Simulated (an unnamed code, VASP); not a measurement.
# InTe: VASP beside the unnamed code, part 2 of 2

Aim: how closely do two programs agree when they are given the same cell, functional and k mesh? Of the first pair: The structure shown is the start of the unnamed-code relaxation below; VASP solves that cell, so the two are compared at the walk's first step.

VASP 6.6.1 and the unnamed code.

So far: Set-up; the unnamed code: relaxation, PBE with D3(BJ); VASP: single point, PBE with D3(BJ), start cell, pair 1.

**3. VASP: single point, PBE with D3(BJ), start cell, pair 1 (continued)**

Level of this step: PBE with D3(BJ); plane waves and PAW (In_d, Te) (VASP).

Numbers of over 12 decimals in the logs are rounded to 6 here.

From OUTCAR (step 3):

```text
ion  position               nearest neighbor table
   1  0.333  0.667  0.537-   2 2.81   3 2.88   3 2.88   3 2.88
   2  0.333  0.667  0.463-   1 2.81   4 2.88   4 2.88   4 2.88
   3  0.667  0.333  0.573-   1 2.88   1 2.88   1 2.88
   4  0.667  0.333  0.427-   2 2.88   2 2.88   2 2.88

  LATTYP: Found a hexagonal cell.
 ALAT       =     4.3800000000
 C/A-ratio  =     8.7442922374

 Subroutine GETGRP returns: Found 12 space group operations
 (whereof 12 operations were pure point group operations)

The static configuration has the point symmetry D_3h.

 Found      7 irreducible k-points:

   k-points           NKPTS =      7   k-points in BZ     NKDIM =      7   number of bands    NBANDS=     25

   dimension x,y,z NGX =    30 NGY =   30 NGZ =  250
   dimension x,y,z NGXF=    60 NGYF=   60 NGZF=  500

   ENCUT  =  400.0 eV  29.40 Ry    5.42 a.u.   7.14  7.14 62.46*2*pi/ulx,y,z

   NELECT =      38.0000    total number of electrons

 k-points in reciprocal lattice and weights: Automatic mesh
   0.00000000  0.00000000  0.00000000       0.028
   0.16666667  0.00000000  0.00000000       0.167
   0.33333333  0.00000000  0.00000000       0.167
   0.50000000  0.00000000  0.00000000       0.083
   0.16666667  0.16666667  0.00000000       0.167
   0.33333333  0.16666667  0.00000000       0.333
   0.33333333  0.33333333  0.00000000       0.056

 dipolmoment           0.000000      0.000000     -0.000000 electrons x Angstroem

 average (electrostatic) potential at core
       1-104.0566       2-104.0566       3 -96.8964       4 -96.8964

 E-fermi :  -2.6113

 k-point     1 :       0.0000    0.0000    0.0000
  band No.  band energies     occupation
    ...
     15      -3.7028      2.00000
     16      -3.7028      2.00000
     17      -3.5910      2.00000
     18      -3.5910      2.00000
     19      -3.3168      2.00000
     20      -1.9335      0.00000
     21      -1.0558      0.00000
     22       0.4682      0.00000
     23       0.4682      0.00000
     24       1.6224      0.00000
    ...

 k-point     2 :       0.1667    0.0000    0.0000
  band No.  band energies     occupation
    ...
     15      -4.8791      2.00000
     16      -4.5975      2.00000
     17      -4.0250      2.00000
     18      -3.8746      2.00000
     19      -3.2890      2.00000
     20      -1.1230      0.00000
     21      -0.6179      0.00000
     22       0.4129      0.00000
     23       0.7880      0.00000
     24       1.1180      0.00000
    ...

 k-point     3 :       0.3333    0.0000    0.0000
  band No.  band energies     occupation
    ...
     15      -5.7454      2.00000
     16      -4.8204      2.00000
     17      -4.5328      2.00000
     18      -4.3353      2.00000
     19      -3.7617      2.00000
     20      -1.3796      0.00000
     21      -1.1504      0.00000
     22       0.6862      0.00000
     23       0.7745      0.00000
     24       1.0395      0.00000
    ...

 Edisp (eV)   -0.92806

  Total      -0.94419    -0.94419    -0.38593     0.00000     0.00000     0.00000
  in kB      -2.37735    -2.37735    -0.97172     0.00000     0.00000     0.00000
  external pressure =       -1.91 kB  Pullay stress =        0.00 kB

  energy-cutoff  :      400.00
  volume of cell :      636.32
      direct lattice vectors                 reciprocal lattice vectors
     4.380000000  0.000000000  0.000000000     0.228310502  0.131815139  0.000000000
    -2.190000000  3.793191000  0.000000000     0.000000000  0.263630279  0.000000000
     0.000000000  0.000000000 38.300000000     0.000000000  0.000000000  0.026109661

 POSITION                                       TOTAL-FORCE (eV/Angst)
 -----------------------------------------------------------------------------------
     -0.00000      2.52879     20.55500        -0.000000     -0.000000     -0.035059
     -0.00000      2.52879     17.74500        -0.000000     -0.000000      0.035059
      2.19000      1.26440     21.93500         0.000000      0.000000     -0.044943
      2.19000      1.26440     16.36500         0.000000      0.000000      0.044943
 -----------------------------------------------------------------------------------
    total drift:                                0.000000     -0.000005     -0.000000

  FREE ENERGIE OF THE ION-ELECTRON SYSTEM (eV)
  ---------------------------------------------------
  free  energy   TOTEN  =       -13.6822296341 eV

  energy  without entropy=      -13.6822296341  energy(sigma->0) =      -13.68222963

 vacuum level on the upper side and lower side of the slab         2.145         2.145

 total charge
# of ion       s       p       d       tot
------------------------------------------
    1        0.881   0.626   9.864  11.370
    2        0.881   0.626   9.864  11.370
    3        1.380   1.989   0.018   3.387
    4        1.380   1.989   0.018   3.387
--------------------------------------------------
tot          4.521   5.230  19.764  29.515

[... 3 further parts left out ...]
```

**4. Comparison**

Known differences besides the potentials themselves: the unnamed code cuts the interaction across the vacuum, VASP repeats the sheet with a dipole correction (LDIPOL); the data sets hold 58 valence electrons in the unnamed code (on its PAW soft_1 files) and 38 in VASP; the cutoff is 420 eV in the unnamed code and 400 eV in VASP. Total energies have different zeros and are not compared.

Forces (eV/Å; atoms numbered as in POSCAR):

```csv
atom,"unnamed code x, y, z","VASP x, y, z"
In1,"0.000, 0.000, -0.024","0.000, 0.000, -0.035"
In2,"0.000, 0.000, 0.024","0.000, 0.000, 0.035"
Te3,"0.000, 0.000, -0.057","0.000, 0.000, -0.045"
Te4,"0.000, 0.000, 0.057","0.000, 0.000, 0.045"
```

The forces differ by 6.8 meV/Å r.m.s., which is 29.4 % of the r.m.s. force of 0.023 eV/Å (both taken over all components). Where the cell holds vacuum, a pressure given here is an average over it and none of the material.

**5. The unnamed code: relaxation, PBE with D3(BJ)**

This run makes the geometry at which the two programs are then compared.

The structure compared here is the end of the unnamed-code relaxation.

This is the run of step 2 again, met here at its other cell.

**6. VASP: single point, PBE with D3(BJ), relaxed cell, pair 2**

The same cell, functional, mesh and smearing now go to VASP, with its own data sets.

Contents of INCAR:

```
SYSTEM = InTe
PREC = Accurate
ENCUT = 400
EDIFF = 1E-06
NELM = 120
ISMEAR = -1
SIGMA = 0.02
LREAL = .FALSE.
ALGO = Normal
GGA = PE
IVDW = 12
NBANDS = 25
LORBIT = 11
LWAVE = .FALSE.
LCHARG = .FALSE.
ISIF = 2
LDIPOL = .TRUE.
IDIPOL = 3
DIPOL = 0.5 0.5 0.5
LVHAR = .TRUE.
LASPH = .TRUE.
GGA_COMPAT = .FALSE.
EFERMI = MIDGAP
NELMDL = -8
```

Contents of POSCAR:

```
InTe
1.0
    4.3158468915      0.0000000000      0.0000000000
   -2.1579234458      3.7376330469      0.0000000000
    0.0000000000      0.0000000000     38.3000000000
In Te
2 2
Direct
    0.3333333333      0.6666666667      0.5364101441
    0.3333333333      0.6666666667      0.4635898559
    0.6666666667      0.3333333333      0.5730670658
    0.6666666667      0.3333333333      0.4269329342
```

Contents of KPOINTS:

```
Automatic mesh
0
Gamma
6 6 1
0 0 0
```

The projector-augmented-wave data sets are In_d and Te (PBE family, release 64).

Started as:

```
mpirun -np 1 vasp_std
```

The program printed:

```text
[... set-up lines as in an earlier step ...]
 entering main loop
       N       E                     dE             d eps       ncg     rms          rms(c)
DAV:   1     0.227353639874E+03    0.22735E+03   -0.12911E+04   462   0.904E+02
DAV:   2     0.747341009240E+01   -0.21988E+03   -0.21695E+03   426   0.256E+02
DAV:   3    -0.122306189385E+02   -0.19704E+02   -0.19642E+02   443   0.961E+01
DAV:   4    -0.129208197259E+02   -0.69020E+00   -0.68985E+00   473   0.217E+01
[...]
DAV:  23    -0.127369578521E+02   -0.33446E-05   -0.42371E-08   313   0.727E-04    0.643E-04
DAV:  24    -0.127369594244E+02   -0.15723E-05   -0.31874E-08   279   0.102E-03    0.291E-04
DAV:  25    -0.127369600319E+02   -0.60746E-06   -0.61165E-09   257   0.422E-04
   1 F= -.13695378E+02 E0= -.13695378E+02  d E =-.214355E-18
```

From OUTCAR (step 6):

```text
 Edisp (eV)   -0.95842

  Total      -0.01444    -0.01444    -0.00064     0.00000     0.00000     0.00000
  in kB      -0.03745    -0.03745    -0.00165     0.00000     0.00000     0.00000
  external pressure =       -0.03 kB  Pullay stress =        0.00 kB

 POSITION                                       TOTAL-FORCE (eV/Angst)
 -----------------------------------------------------------------------------------
     -0.00000      2.49176     20.54451         0.000000     -0.000000     -0.011296
     -0.00000      2.49176     17.75549        -0.000000     -0.000000      0.011296
      2.15792      1.24588     21.94847         0.000000      0.000000      0.013372
      2.15792      1.24588     16.35153        -0.000000     -0.000000     -0.013372
 -----------------------------------------------------------------------------------
    total drift:                               -0.000001      0.000000     -0.000000

  FREE ENERGIE OF THE ION-ELECTRON SYSTEM (eV)
  ---------------------------------------------------
  free  energy   TOTEN  =       -13.6953776110 eV

  energy  without entropy=      -13.6953776110  energy(sigma->0) =      -13.69537761

[... 1 part as in an earlier step ...]

[... 2 further parts left out ...]
[key lines of the parts left out:]
E-fermi :  -2.4725
```

**7. Comparison**

What differs besides the data sets and the points named for the pairs above, as far as they apply: the data sets hold 58 valence electrons in the unnamed code (on its PAW soft_1 files) and 38 in VASP. Total energies have different zeros and are not compared.

The two programs side by side:

```csv
quantity,unnamed code,VASP,difference
gap on the k mesh (eV),1.627,1.601,+0.026
```

The largest component of a force difference here is 13 meV/Å. A gap on the mesh is an upper bound, since the band edges may lie between its points. Where the cell holds vacuum, a pressure given here is an average over it and none of the material.

**8. Summary of results**

- r.m.s. force difference (single point, PBE with D3(BJ), start cell, pair 1): 6.8 meV/Å
- difference in gap on the k mesh (single point, PBE with D3(BJ), relaxed cell, pair 2): 0.026 eV
- r.m.s. force difference (single point, PBE with D3(BJ), relaxed cell, pair 2): 7.1 meV/Å

**Reading.** The r.m.s. force difference is 7.1 meV/Å (single point, PBE with D3(BJ), relaxed cell, pair 2), within the 12 meV/Å picked in this series as the mark of a large difference. The data sets hold unlike numbers of valence electrons (58 in the unnamed code and 38 in VASP), so part of the differences may come from the potentials. How closely two codes agree says nothing of how well the functional describes the real material.

[Lines on the potential files, build, host, timing and source positions are cut from VASP's logs without a mark.]

[Logs are printed without paths, hosts, clocks, repeated set-up lines and the standing remarks that a program may print on its own settings, such as how far it seeks lower states.]

[Hosts, paths, dates, database ids (printed as entryN), source tags and the programs' standing remarks are cut or masked in the printed files.]

[VASP runs that did not converge can be left out without a line of their own.]
